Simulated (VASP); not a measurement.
Given:

```
CELL_PARAMETERS angstrom
      0.00000     3.23093     3.23093
      3.23093     0.00000     3.23093
      3.23093     3.23093     0.00000
ATOMIC_POSITIONS crystal
  Mg 0.25000 0.25000 0.25000
  Mg 0.75000 0.75000 0.75000
  Si 0.00000 0.00000 0.00000
```

Computed with vdW-DF2, VASP's PBE PAW potentials (set 64) (plane waves; VASP 6.6.1). Run with 520 eV cut-off, 6×6×6 Γ-centred mesh, Gaussian smearing of 0.050 eV, potentials Mg Si.

Give the stress tensor in GPa (positive for a compressed cell).

```
-1.41   0.00   0.00
 0.00  -1.41   0.00
 0.00   0.00  -1.41
```
The pressure is its mean diagonal, -1.41 GPa.

The compound is Mg2Si in the antifluorite structure. This cell is one point of a volume scan, at 1.03 of the reference volume.
